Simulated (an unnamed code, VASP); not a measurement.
# TiI2 (2H-TiI2 monolayer) in two plane-wave programs, part 2 of 2

Wanted: the spread between two codes on one cell, functional and k mesh. Of the first pair: The structure shown is the start of the unnamed-code relaxation below; VASP solves that cell, so the two are compared at the walk's first step.

VASP 6.6.1 and the unnamed code.

So far: Set-up; the unnamed code: relaxation, PBE; VASP: single point, PBE, start cell, pair 1.

**3. VASP: single point, PBE, start cell, pair 1 (continued)**

Level of this step: PBE; plane waves and PAW (I, Ti_sv) (VASP).

Numbers of over 12 decimals in the logs are rounded to 6 here.

OUTCAR, selected parts (step 3):

```text
ion  position               nearest neighbor table
   1  0.333  0.667  0.223-   3 2.93   3 2.93   3 2.93
   2  0.333  0.667  0.344-   3 2.93   3 2.93   3 2.93
   3  0.000  0.000  0.283-   1 2.93   1 2.93   1 2.93   2 2.93   2 2.93   2 2.93

  LATTYP: Found a hexagonal cell.
 ALAT       =     3.8649600000
 C/A-ratio  =     8.1230752712

 Subroutine GETGRP returns: Found 12 space group operations
 (whereof  6 operations were pure point group operations)

The static configuration has the point symmetry C_3v.
 The point group associated with its full space group is D_3h.

 Found     12 irreducible k-points:

   k-points           NKPTS =     12   k-points in BZ     NKDIM =     12   number of bands    NBANDS=     19

   dimension x,y,z NGX =    28 NGY =   28 NGZ =  210
   dimension x,y,z NGXF=    56 NGYF=   56 NGZF=  420

   ENCUT  =  400.0 eV  29.40 Ry    5.42 a.u.   6.30  6.30 51.20*2*pi/ulx,y,z

   NELECT =      26.0000    total number of electrons

 k-points in reciprocal lattice and weights: Automatic mesh
   0.00000000  0.00000000  0.00000000       0.012
   0.11111111  0.00000000  0.00000000       0.074
   0.22222222 -0.00000000  0.00000000       0.074
   0.33333333  0.00000000  0.00000000       0.074
   0.44444444 -0.00000000  0.00000000       0.074
   0.11111111  0.11111111  0.00000000       0.074
   0.22222222  0.11111111  0.00000000       0.148
   0.33333333  0.11111111  0.00000000       0.148
   0.44444444  0.11111111  0.00000000       0.074
   0.22222222  0.22222222  0.00000000       0.074
   0.33333333  0.22222222  0.00000000       0.148
   0.33333333  0.33333333  0.00000000       0.025

 dipolmoment           0.000000      0.000000      0.000001 electrons x Angstroem

 average (electrostatic) potential at core
       1 -98.6616       2 -98.6617       3 -83.3638

 E-fermi :  -1.2884

 k-point     1 :       0.0000    0.0000    0.0000
  band No.  band energies     occupation
    ...
      9      -4.0238      2.00000
     10      -4.0238      2.00000
     11      -3.6404      2.00000
     12      -3.6404      2.00000
     13      -1.7604      1.99984
     14      -0.7395      0.00003
     15      -0.7395      0.00003
     16      -0.7262      0.00003
     17      -0.7262      0.00003
     18       0.7654      0.00000
    ...

 k-point     2 :       0.1111    0.0000    0.0000
  band No.  band energies     occupation
    ...
      9      -4.5671      2.00000
     10      -4.1001      2.00000
     11      -4.0648      2.00000
     12      -3.8052      2.00000
     13      -1.7776      1.99989
     14      -0.8516      0.00032
     15      -0.7758      0.00007
     16      -0.7726      0.00007
     17      -0.6113      0.00000
     18       1.1933      0.00000
    ...

 k-point     3 :       0.2222   -0.0000    0.0000
  band No.  band energies     occupation
    ...
      9      -5.2355      2.00000
     10      -4.8119      2.00000
     11      -4.1784      2.00000
     12      -4.1604      2.00000
     13      -1.9105      1.99999
     14      -0.8932      0.00074
     15      -0.7948      0.00010
     16      -0.6911      0.00001
     17      -0.3909      0.00000
     18       1.8061      0.00000
    ...

  Total       -2.0624757     -2.0624763     -2.9190012     -0.0000000      0.0000000      0.0000000
  in kB       -8.1360432     -8.1360454    -11.5148604     -0.0000000      0.0000000      0.0000000
  external PRESSURE =      -9.2623163 kB  Pullay stress =       0.0000000 kB

  energy-cutoff  :      400.00
  volume of cell :      406.15
      direct lattice vectors                 reciprocal lattice vectors
     3.864960000  0.000000000  0.000000000     0.258734890  0.149380638  0.000000000
    -1.932480000  3.347154000  0.000000000     0.000000000  0.298761276  0.000000000
     0.000000000  0.000000000 31.395361000     0.000000000  0.000000000  0.031851840

 POSITION                                       TOTAL-FORCE (eV/Angst)
 -----------------------------------------------------------------------------------
     -0.00000      2.23144      7.00000        -0.000000      0.000000      0.752373
     -0.00000      2.23144     10.79768        -0.000000      0.000000     -0.752373
      0.00000      0.00000      8.89884         0.000000      0.000000     -0.000000
 -----------------------------------------------------------------------------------
    total drift:                                0.000000      0.000007     -0.000727

  FREE ENERGIE OF THE ION-ELECTRON SYSTEM (eV)
  ---------------------------------------------------
  free  energy   TOTEN  =       -12.7491823744 eV

  energy  without entropy=      -12.7487602676  energy(sigma->0) =      -12.74897132

 vacuum level on the upper side and lower side of the slab         2.301         2.301

 total charge
# of ion       s       p       d       tot
------------------------------------------
    1        1.509   2.764   0.030   4.303
    2        1.509   2.764   0.030   4.303
    3        2.109   6.045   1.901  10.055
--------------------------------------------------
tot          5.128  11.573   1.961  18.661

[... 3 further parts left out ...]
```

**4. Side by side**

Known differences besides the potentials themselves: the unnamed code cuts the interaction across the vacuum, VASP repeats the sheet with a dipole correction (LDIPOL); the data sets hold 46 valence electrons in the unnamed code (on its default PAW (the set named soft_2) files) and 26 in VASP; the cutoff is 420 eV in the unnamed code and 400 eV in VASP. Total energies have different zeros and are not compared.

Forces (eV/Å; atoms numbered as in POSCAR):

```
atom       unnamed x, y, z          VASP x, y, z
  I1   0.000, 0.000, 0.758   0.000, 0.000, 0.752
  I2  0.000, 0.000, -0.758  0.000, 0.000, -0.752
 Ti3   0.000, 0.000, 0.000   0.000, 0.000, 0.000
```

The forces differ by 2.8 meV/Å r.m.s., which is 0.8 % of the r.m.s. force of 0.355 eV/Å (both taken over all components). Where the cell holds vacuum, a pressure given here is an average over it and none of the material.

**5. The unnamed code: relaxation, PBE**

This run makes the geometry at which the two programs are then compared.

The structure compared here is the end of the unnamed-code relaxation.

This is the run of step 2 again, met here at its other cell.

**6. VASP: single point, PBE, relaxed cell, pair 2**

The same cell, functional, mesh and smearing now go to VASP, with its own data sets.

File INCAR:

```
SYSTEM = TiI2
PREC = Accurate
ENCUT = 400
EDIFF = 1E-06
NELM = 120
ISMEAR = -1
SIGMA = 0.05
LREAL = .FALSE.
ALGO = Normal
GGA = PE
NBANDS = 19
LASPH = .TRUE.
LORBIT = 11
LWAVE = .FALSE.
LCHARG = .FALSE.
ISIF = 2
LDIPOL = .TRUE.
IDIPOL = 3
DIPOL = 0.5 0.5 0.283
LVHAR = .TRUE.
GGA_COMPAT = .FALSE.
EFERMI = MIDGAP
NELMDL = -8
```

File POSCAR:

```
TiI2
1.0
    3.7599942940      0.0000000000      0.0000000000
   -1.8799971470      3.2562505767      0.0000000000
    0.0000000000      0.0000000000     31.3953614658
I Ti
2 1
Direct
    0.3333333333      0.6666666667      0.2258444073
    0.3333333333      0.6666666667      0.3410444547
    0.0000000000      0.0000000000      0.2834444310
```

File KPOINTS:

```
Automatic mesh
0
Gamma
9 9 1
0 0 0
```

The projector-augmented-wave data sets are I and Ti_sv (PBE family, release 64).

Launch:

```bash
$ mpirun -np 1 vasp_std
```

The program printed:

```text
[... set-up lines as in an earlier step ...]
 entering main loop
       N       E                     dE             d eps       ncg     rms          rms(c)
DAV:   1     0.167541878391E+03    0.16754E+03   -0.98675E+03   568   0.828E+02
DAV:   2     0.665591788858E+01   -0.16089E+03   -0.15816E+03   665   0.213E+02
DAV:   3    -0.129390241555E+02   -0.19595E+02   -0.19530E+02   815   0.717E+01
DAV:   4    -0.139595424453E+02   -0.10205E+01   -0.10164E+01   658   0.152E+01
[...]
DAV:  25    -0.128788058362E+02   -0.11084E-05   -0.17345E-08   306   0.626E-04    0.758E-04
DAV:  26    -0.128788068964E+02   -0.10602E-05   -0.20080E-08   317   0.739E-04    0.110E-04
DAV:  27    -0.128788073231E+02   -0.42678E-06   -0.98032E-09   303   0.415E-04
   1 F= -.12878807E+02 E0= -.12878746E+02  d E =-.122147E-03
```

OUTCAR, selected parts (step 6):

```text
  Total       -0.0431775     -0.0431775     -0.0403695      0.0000000      0.0000000      0.0000000
  in kB       -0.1799690     -0.1799690     -0.1682647      0.0000000      0.0000000      0.0000000
  external PRESSURE =      -0.1760676 kB  Pullay stress =       0.0000000 kB

 POSITION                                       TOTAL-FORCE (eV/Angst)
 -----------------------------------------------------------------------------------
     -0.00000      2.17083      7.09047         0.000000     -0.000000     -0.006808
     -0.00000      2.17083     10.70721        -0.000000      0.000000      0.006808
      0.00000      0.00000      8.89884        -0.000000     -0.000000      0.000000
 -----------------------------------------------------------------------------------
    total drift:                                0.000000     -0.000000      0.000120

  FREE ENERGIE OF THE ION-ELECTRON SYSTEM (eV)
  ---------------------------------------------------
  free  energy   TOTEN  =       -12.8788073231 eV

  energy  without entropy=      -12.8786851760  energy(sigma->0) =      -12.87874625

[... 1 part as in an earlier step ...]

[... 2 further parts left out ...]
[key lines of the parts left out:]
E-fermi :  -0.9721
```

**7. Side by side**

What differs besides the data sets and the points named for the pairs above, as far as they apply: the data sets hold 46 valence electrons in the unnamed code (on its default PAW (the set named soft_2) files) and 26 in VASP. Total energies have different zeros and are not compared.

Compared:

```
              quantity  unnamed  VASP  difference
gap on the k mesh (eV)   0.684  0.683      +0.001
```

The largest component of a force difference here is 5 meV/Å. A gap on the mesh is an upper bound, since the band edges may lie between its points. Where the cell holds vacuum, a pressure given here is an average over it and none of the material.

**8. Results**

| Property | Result |
| --- | --- |
| r.m.s. force difference (single point, PBE, start cell, pair 1) | 0.78 % of the r.m.s. force |
| difference in gap on the k mesh (single point, PBE, relaxed cell, pair 2) | 0.0011 eV |

What this shows: The r.m.s. force difference is 0.78 % of the r.m.s. force (single point, PBE, start cell, pair 1), within the 3 % picked in this series as the mark of a large difference. The data sets hold unlike numbers of valence electrons (46 in the unnamed code and 26 in VASP), so part of the differences may come from the potentials. Such differences can come from data sets, numerical settings and the points named under the comparisons, not from the functional's error against experiment.

[Lines on the potential files, build, host, timing and source positions are cut from VASP's logs without a mark.]

[Logs are printed without paths, hosts, clocks, repeated set-up lines and the standing remarks that a program may print on its own settings, such as how far it seeks lower states.]

[Hosts, paths, dates, database ids (printed as entryN), source tags and the programs' standing remarks are cut or masked in the printed files.]

[VASP runs that did not converge can be left out without a line of their own.]
